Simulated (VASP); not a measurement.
# ZnBr2 (Fm-3m) in VASP: a series of runs

ZnBr2 is run at these levels: r2SCAN+D3(BJ), r2SCAN; tasks: single point.

Program: VASP 6.6.1. These are calculated values, not measurements. Logs are shortened: lines on timing, memory, paths and dates and some standing lists are left out, and cuts for length are marked.

## (1) The cell of the first run

Symmetry: Fm-3m, No. 225, cubic system. The conventional cell has a = 6.692 Å, b = 6.692 Å, c = 6.692 Å, α = 90.00°, β = 90.00°, γ = 90.00°. Zn (site symmetry m-3m) has 8 Br at 2.90 Å within 3.8 Å. Within 3.8 Å of Br (site symmetry -43m) lie 4 Zn at 2.90 Å and 6 Br at 3.35 Å.

## (2) Single point, r2SCAN+D3(BJ)

File POSCAR:

```
ZnBr2
1.0
    0.0000000000      3.3459756228      3.3459756228
    3.3459756228      0.0000000000      3.3459756228
    3.3459756228      3.3459756228      0.0000000000
Zn Br
1 2
Direct
    0.0000000000      0.0000000000      0.0000000000
    0.2500000000      0.2500000000      0.2500000000
    0.7500000000      0.7500000000      0.7500000000
```

File INCAR.step1:

```
  PREC = Accurate
  ENCUT = 520
  ISMEAR = -1
  SIGMA = 0.02
  LREAL = F
  LASPH = T
  NELM = 100
  NBANDS = 20
  GGA = PE
  ALGO = Normal
  EDIFF = 1E-4
  LWAVE = T
  LCHARG = F
```

File INCAR.step2:

```
  PREC = Accurate
  ENCUT = 520
  EDIFF = 1E-7
  ISMEAR = -1
  SIGMA = 0.02
  LREAL = F
  LASPH = T
  NELM = 100
  ALGO = Normal
  ISIF = 2
  LWAVE = F
  LCHARG = F
  METAGGA = R2SCAN
  LMIXTAU = T
  IVDW = 12
  VDW_S6 = 1.0
  VDW_S8 = 0.78981345
  VDW_A1 = 0.49484001
  VDW_A2 = 5.73083694
  NBANDS = 20
  ISTART = 1
```

File KPOINTS:

```
regular mesh
0
Gamma
  4 4 4
```

Potentials or basis: VASP PAW PBE potentials, release 64 (Zn, Br).

The run is started by

```console
$ cat potpaw_PBE.64/Zn/POTCAR potpaw_PBE.64/Br/POTCAR > POTCAR
$ cp INCAR.step1 INCAR
$ mpirun -np 1 vasp_std > vasp.out
$ cp INCAR.step2 INCAR
$ mpirun -np 1 vasp_std > vasp.out
```

OUTCAR:

```text
PREC = Accurate
   ENCUT = 520
   EDIFF = 1E-7
   ISMEAR = -1
   LREAL = F
   LASPH = T
   NELM = 100
   ISIF = 2
   METAGGA = R2SCAN
   IVDW = 12
   ISTART = 1
 IVDW          = 12

 ion  position               nearest neighbor table
   1  0.000  0.000  0.000-   3 2.90   3 2.90   3 2.90   2 2.90   3 2.90   2 2.90   2 2.90   2 2.90

   2  0.250  0.250  0.250-   1 2.90   1 2.90   1 2.90   1 2.90
   3  0.750  0.750  0.750-   1 2.90   1 2.90   1 2.90   1 2.90

  LATTYP: Found a face centered cubic cell.
 ALAT       =     6.6919512456

  Lattice vectors:

 A1 = (   0.0000000000,   3.3459756228,   3.3459756228)
 A2 = (   3.3459756228,   0.0000000000,   3.3459756228)
 A3 = (   3.3459756228,   3.3459756228,   0.0000000000)

Analysis of symmetry for initial positions (statically):
=====================================================================
 Subroutine PRICEL returns:
 Original cell was already a primitive cell.

 Routine SETGRP: Setting up the symmetry group for a
 face centered cubic supercell.

 Subroutine GETGRP returns: Found 48 space group operations
 (whereof 48 operations were pure point group operations)
 out of a pool of 48 trial point group operations.

The static configuration has the point symmetry O_h .

Analysis of symmetry for dynamics (positions and initial velocities):
=====================================================================
 Subroutine PRICEL returns:
 Original cell was already a primitive cell.

 Routine SETGRP: Setting up the symmetry group for a
 face centered cubic supercell.

 Subroutine GETGRP returns: Found 48 space group operations
 (whereof 48 operations were pure point group operations)
 out of a pool of 48 trial point group operations.

The dynamic configuration has the point symmetry O_h .

 Subroutine INISYM returns: Found 48 space group operations
 (whereof 48 operations are pure point group operations),
 and found     1 'primitive' translations

----------------------------------------------------------------------------------------

                                     Primitive cell

  volume of cell :      74.9201

  direct lattice vectors                    reciprocal lattice vectors
[... 64 lines left out ...]
   ISTART =      1    job   : 0-new  1-cont  2-samecut
   ICHARG =      0    charge: 1-file 2-atom 10-const
   ISPIN  =      1    spin polarized calculation?
   LNONCOLLINEAR =      F non collinear calculations
   LSORBIT =      F    spin-orbit coupling
   LASPH  =      T    aspherical Exc in radial PAW
   ENCUT  =  520.0 eV  38.22 Ry    6.18 a.u.   8.80  8.80  8.80*2*pi/ulx,y,z
   NELM   =    100;   NELMIN=  2; NELMDL=  0     # of ELM steps
   EDIFF  = 0.1E-06   stopping-criterion for ELM
   LREAL  =      F    real-space projection
   EDIFFG = 0.1E-05   stopping-criterion for IOM
   NSW    =      0    number of steps for IOM
   IBRION =     -1    ionic relax: 0-MD 1-quasi-New 2-CG
   NFREE  =      0    steps in history (QN), initial steepest desc. (CG)
   ISIF   =      2    stress and relaxation
   ISYM   =      2    0-nonsym 1-usesym 2-fastsym
   POTIM  = 0.5000    time-step for ionic-motion
   TEBEG  =    0.0;   TEEND  =   0.0 temperature during run
   PSTRESS=    0.0 pullay stress
   NELECT =      26.0000    total number of electrons
   NUPDOWN=      -1.0000    fix difference up-down
   EMIN   =  10.00;   EMAX   =-10.00  energy-range for DOS
   EFERMI =   0.00;   METHOD = LEGACY
   ISMEAR =    -1;   SIGMA  =   0.02  broadening in eV -4-tet -1-fermi 0-gaus
   EFERMI_NEDOS =   21; number of points for ismear=-14 and -15
   IALGO  =     38    algorithm
   IMIX   =      4    mixing-type and parameters
     AMIX     =   0.40;   BMIX     =  1.00
     AMIX_MAG =   1.60;   BMIX_MAG =  1.00
  volume/ion in A,a.u.               =      24.97       168.53
  Fermi-wavevector in a.u.,A,eV,Ry     =   1.150447  2.174029 18.007687  1.323528
  Thomas-Fermi vector in A             =   2.287111
   LORBIT       =      0    0 simple, 1 ext, 2 COOP (PROOUT), +10 PAW based schemes
   METAGGA = R2SCAN    functional components
   LHFCALC =     F    Hartree Fock is set to
   AEXX    =    0.0000 exact exchange contribution
   IVDW    =    12    specifies the selected vdW correction
   LEPSILON=     F    determine dielectric tensor
   LRPA    =     F    only Hartree local field effects (RPA)
 non-spin polarized calculation
  energy-cutoff  :      520.00
  volume of cell :       74.92
 maximum number of plane-waves:      2044
   NGX = 17   NGY = 17   NGZ = 17

 number of electron      25.9999986 magnetization

 Free energy of the ion-electron system (eV)
  ---------------------------------------------------
  ext. energy  EPLUGINS =         0.00000000
  ---------------------------------------------------
  free energy    TOTEN  =       -36.66276139 eV

  energy without entropy =      -36.66261343  energy(sigma->0) =      -36.66268741

 E-fermi :   1.3611     XC(G=0):  -9.6238

 val. band max:        1.2629958077   @ k =   0.5000   0.5000   0.0000
 cond. band min:       1.4368878360   @ k =   0.0000   0.0000   0.0000
 fundamental gap:      0.1738920284
 Fermi energy:         1.3610844616

 k-point     1 :       0.0000    0.0000    0.0000
  band No.  band energies     occupation
      1     -14.4076      2.00000
      2     -12.5576      2.00000
      3      -5.8423      2.00000
      4      -5.8423      2.00000
      5      -5.8423      2.00000
      6      -5.6444      2.00000
[... 173 lines left out ...]
     19      12.4666      0.00000
     20      12.4666      0.00000

------------------------ aborting loop because EDIFF is reached ----------------------------------------

 Edisp (eV)   -0.38992

 E8    (eV) :    -0.1210

  FORCE on cell =-STRESS in cart. coord.  units (eV):
  Direction    XX          YY          ZZ          XY          YZ          ZX
  --------------------------------------------------------------------------------------
  -------------------------------------------------------------------------------------
  Total      -0.42529    -0.42529    -0.42529     0.00000    -0.00000     0.00000
  in kB      -9.09481    -9.09481    -9.09481     0.00000    -0.00000     0.00000
  external pressure =       -9.09 kB  Pullay stress =        0.00 kB

 VOLUME and BASIS-vectors are now :
 -----------------------------------------------------------------------------
  energy-cutoff  :      520.00
  volume of cell :       74.92
      direct lattice vectors                 reciprocal lattice vectors
     0.000000000  3.345975623  3.345975623    -0.149433246  0.149433246  0.149433246
     3.345975623  0.000000000  3.345975623     0.149433246 -0.149433246  0.149433246
     3.345975623  3.345975623  0.000000000     0.149433246  0.149433246 -0.149433246

 POSITION                                       TOTAL-FORCE (eV/Angst)
 -----------------------------------------------------------------------------------
      0.00000      0.00000      0.00000        -0.000000     -0.000000      0.000000
      1.67299      1.67299      1.67299         0.000000      0.000000      0.000000
      5.01896      5.01896      5.01896        -0.000000     -0.000000     -0.000000
 -----------------------------------------------------------------------------------
    total drift:                               -0.000000      0.000000      0.000000

  FREE ENERGIE OF THE ION-ELECTRON SYSTEM (eV)
  ---------------------------------------------------
  free  energy   TOTEN  =       -37.0526777012 eV

  energy  without entropy=      -37.0525297449  energy(sigma->0) =      -37.05260372
```

It used 140 s of CPU time on 1 thread of AMD EPYC 7R13 Processor (Zen 3), with other jobs on the host.

Results:

- Free energy: -37.0527 eV
- Pressure: -0.9 GPa
- Band gap on the k mesh: 0.17 eV, indirect (least direct gap 1.36 eV)
- Dispersion energy per atom: -0.130 eV

Caveat: the PAW data sets were made with another functional, which shifts forces and pressure a little.

## (3) Single point, r2SCAN

POSCAR is that of step 2.

File INCAR.step1:

```
SYSTEM = ZnBr2
  PREC = Accurate
  ENCUT = 520
  ISMEAR = -1
  SIGMA = 0.02
  LREAL = .False.
  LASPH = .True.
  NELM = 60
  NBANDS = 20
  GGA = PE
  ALGO = Normal
  EDIFF = 1E-4
  LWAVE = .True.
  LCHARG = .False.
```

File INCAR.step2:

```
SYSTEM = ZnBr2
  PREC = Accurate
  ENCUT = 520
  EDIFF = 1E-7
  ISMEAR = -1
  SIGMA = 0.02
  LREAL = .False.
  LASPH = .True.
  NELM = 60
  ALGO = Normal
  ISIF = 2
  LWAVE = .False.
  LCHARG = .True.
  METAGGA = R2SCAN
  LMIXTAU = .True.
  LELF = .True.
  LVHAR = .True.
  NBANDS = 20
  ISTART = 1
```

File KPOINTS:

```
Automatic mesh
0
Gamma
  5 5 5
  0 0 0
```

Potentials or basis: VASP PAW PBE potentials, release 64 (Zn, Br).

The run is started by

```console
$ cat potpaw_PBE.64/Zn/POTCAR potpaw_PBE.64/Br/POTCAR > POTCAR
$ cp INCAR.step1 INCAR
$ mpirun -np 1 vasp_std > vasp.out
$ cp INCAR.step2 INCAR
$ mpirun -np 1 vasp_std > vasp.out
```

It used 150 s of CPU time on 1 thread of AMD EPYC 7R13 Processor (Zen 3) (shared host).

Results (log left out):

- Free energy: -36.6686 eV
- Pressure: 0.0 GPa
- Band gap on the k mesh: 0.26 eV, indirect (least direct gap 1.36 eV)

Levels at points of the mesh, in eV from the valence-band top:
| k point | band 10 | band 11 | band 12 | band 13 | band 14 | band 15 | band 16 | band 17 |
| --- | --- | --- | --- | --- | --- | --- | --- | --- |
| (0.00, 0.00, 0.00) | -2.75 | -1.10 | -1.10 | -1.10 | 0.26 | 4.67 | 4.67 | 4.67 |

Caveat: the PAW data sets were made with another functional, which shifts forces and pressure a little. A k mesh can miss the band edges.
